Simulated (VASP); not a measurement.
Method: revTPSS meta-GGA, VASP's PBE PAW potentials (set 64) (plane waves; VASP).

VASP ran on this input.

**KPOINTS_OPT**
```
k-points along high-symmetry lines
10
Line-mode
Reciprocal
  0.000000   0.000000   0.000000 ! GAMMA
  0.500000   0.000000   0.500000 ! X

  0.500000   0.000000   0.500000 ! X
  0.625000   0.250000   0.625000 ! U

  0.375000   0.375000   0.750000 ! K
  0.000000   0.000000   0.000000 ! GAMMA

  0.000000   0.000000   0.000000 ! GAMMA
  0.500000   0.500000   0.500000 ! L

  0.500000   0.500000   0.500000 ! L
  0.500000   0.250000   0.750000 ! W

  0.500000   0.250000   0.750000 ! W
  0.500000   0.000000   0.500000 ! X
```

KPOINTS:
```
Automatic mesh
0
Gamma
17 17 17
0 0 0
```

**POSCAR**
```
TiN
2.9981330
  0.0000000000   0.7071067228   0.7071067228
  0.7071067228   0.0000000000   0.7071067228
  0.7071067228   0.7071067228   0.0000000000
Ti N
1 1
Cart
  0.0000000000   0.0000000000   0.0000000000
  0.7071067228   0.7071067228   0.7071067228
```

INCAR:
```
SYSTEM = TiN
PREC = Accurate
ENCUT = 520
EDIFF = 1E-7
NELM = 100
ALGO = Normal
LREAL = .FALSE.
LASPH = .TRUE.
ISMEAR = -5
METAGGA = RTPSS
LMIXTAU = .TRUE.
LMAXMIX = 4
LWAVE = .FALSE.
LCHARG = .FALSE.
LORBIT = 11
NEDOS = 601
ISIF = 2
```

POTCAR, in this order: Ti_sv N (PBE.64 set). Program: vasp_std.

Output

### OUTCAR
```
 ion  position               nearest neighbor table
   1  0.000  0.000  0.000-   2 2.12   2 2.12   2 2.12   2 2.12   2 2.12   2 2.12
   2  0.500  0.500  0.500-   1 2.12   1 2.12   1 2.12   1 2.12   1 2.12   1 2.12
  LATTYP: Found a face centered cubic cell.
 ALAT       =     4.2400000000
 Subroutine PRICEL returns:
 Original cell was already a primitive cell.
 Subroutine GETGRP returns: Found 48 space group operations
The static configuration has the point symmetry O_h .
The dynamic configuration has the point symmetry O_h .
 Subroutine INISYM returns: Found 48 space group operations
 Subroutine IBZKPT returns following result:
 Found    165 irreducible k-points:

 Following reciprocal coordinates:
            Coordinates               Weight
  0.000000  0.000000  0.000000      1.000000
  0.058824  0.000000  0.000000      8.000000
  0.117647  0.000000  0.000000      8.000000
  0.176471  0.000000  0.000000      8.000000
  0.235294  0.000000  0.000000      8.000000
  0.294118  0.000000  0.000000      8.000000
  0.352941  0.000000  0.000000      8.000000
  0.411765  0.000000  0.000000      8.000000
  0.470588  0.000000  0.000000      8.000000
...
```

File OSZICAR:
```
       N       E                     dE             d eps       ncg     rms          rms(c)
DAV:   1     0.275478998033E+03    0.27548E+03   -0.25067E+07  3960   0.399E+07
DAV:   2    -0.795050219287E+04   -0.82260E+04   -0.78798E+04  6864   0.130E+03
DAV:   3    -0.245995906322E+04    0.54905E+04   -0.23093E+04  6620   0.235E+03
DAV:   4    -0.307412165292E+03    0.21525E+04   -0.38455E+03  7140   0.802E+02
DAV:   5    -0.201533539810E+03    0.10588E+03   -0.22194E+03  7156   0.231E+02    0.411E+01
DAV:   6    -0.160933874479E+02    0.18544E+03   -0.56781E+02  4676   0.153E+02    0.101E+01
DAV:   7    -0.208807181068E+02   -0.47873E+01   -0.28726E+01  5220   0.655E+01    0.751E+00
DAV:   8    -0.205827328104E+02    0.29799E+00   -0.28479E+00  4724   0.158E+01    0.355E+00
DAV:   9    -0.206687283115E+02   -0.85996E-01   -0.57055E-01  5260   0.103E+01    0.162E+00
DAV:  10    -0.207308773916E+02   -0.62149E-01   -0.43978E-01  4012   0.117E+01    0.476E-01
DAV:  11    -0.208356905330E+02   -0.10481E+00   -0.23424E-01  4044   0.719E+00    0.524E-01
DAV:  12    -0.208333525443E+02    0.23380E-02   -0.49303E-03  5368   0.739E-01    0.464E-01
DAV:  13    -0.208320124315E+02    0.13401E-02   -0.89489E-03  4836   0.655E-01    0.188E-01
DAV:  14    -0.208339187329E+02   -0.19063E-02   -0.11236E-02  5052   0.713E-01    0.886E-02
DAV:  15    -0.208340299516E+02   -0.11122E-03   -0.56123E-04  4852   0.228E-01    0.113E-01
DAV:  16    -0.208340143320E+02    0.15620E-04   -0.26225E-05  4836   0.513E-02    0.105E-01
DAV:  17    -0.208340152770E+02   -0.94502E-06   -0.35940E-04  5592   0.246E-01    0.170E-02
DAV:  18    -0.208340284184E+02   -0.13141E-04   -0.20019E-05  4948   0.416E-02    0.246E-02
DAV:  19    -0.208340262169E+02    0.22016E-05   -0.18965E-06  4108   0.200E-02    0.197E-02
DAV:  20    -0.208340169924E+02    0.92245E-05   -0.12624E-05  6104   0.364E-02    0.190E-03
DAV:  21    -0.208340171553E+02   -0.16299E-06   -0.47122E-07  3832   0.765E-03    0.103E-03
DAV:  22    -0.208340174345E+02   -0.27915E-06   -0.20625E-07  3444   0.624E-03    0.494E-04
DAV:  23    -0.208340174688E+02   -0.34295E-07   -0.13785E-08  2024   0.185E-03
   1 F= -.20834017E+02 E0= -.20834017E+02  d E =0.000000E+00
       N       E                     dE             ncg
```

**OUTCAR**
```
------------------------ aborting loop because EDIFF is reached ----------------------------------------
  FORCE on cell =-STRESS in cart. coord.  units (eV):
  Direction    XX          YY          ZZ          XY          YZ          ZX
  --------------------------------------------------------------------------------------
  Total        0.0038890      0.0038890      0.0038890      0.0000000      0.0000000     -0.0000000
  in kB        0.3269710      0.3269710      0.3269710      0.0000000      0.0000000     -0.0000000
  external PRESSURE =       0.3269710 kB  Pullay stress =       0.0000000 kB
  volume of cell :       19.06
      direct lattice vectors                 reciprocal lattice vectors
     0.000000000  2.120000000  2.120000000    -0.235849057  0.235849057  0.235849057
     2.120000000  0.000000000  2.120000000     0.235849057 -0.235849057  0.235849057
     2.120000000  2.120000000  0.000000000     0.235849057  0.235849057 -0.235849057
 POSITION                                       TOTAL-FORCE (eV/Angst)
 -----------------------------------------------------------------------------------
      0.00000      0.00000      0.00000        -0.000000      0.000000      0.000000
      2.12000      2.12000      2.12000         0.000000     -0.000000     -0.000000
 -----------------------------------------------------------------------------------
    total drift:                                0.000000     -0.000000     -0.000000
  FREE ENERGIE OF THE ION-ELECTRON SYSTEM (eV)
  ---------------------------------------------------
  free  energy   TOTEN  =       -20.8340174688 eV

  energy  without entropy=      -20.8340174688  energy(sigma->0) =      -20.83401747

 total charge

# of ion       s       p       d       tot
------------------------------------------
    1        2.170   6.221   1.950  10.341
    2        1.263   2.519   0.000   3.781
--------------------------------------------------
tot          3.432   8.739   1.950  14.122
```
(Selected blocks of OUTCAR.)

For a metal the tetrahedron method with Blöchl corrections gives inexact stress and forces.

The compound is TiN in the rock salt structure. The cell was not relaxed at this level. The electron count is odd and the run is not spin-polarised, which forces a metal.
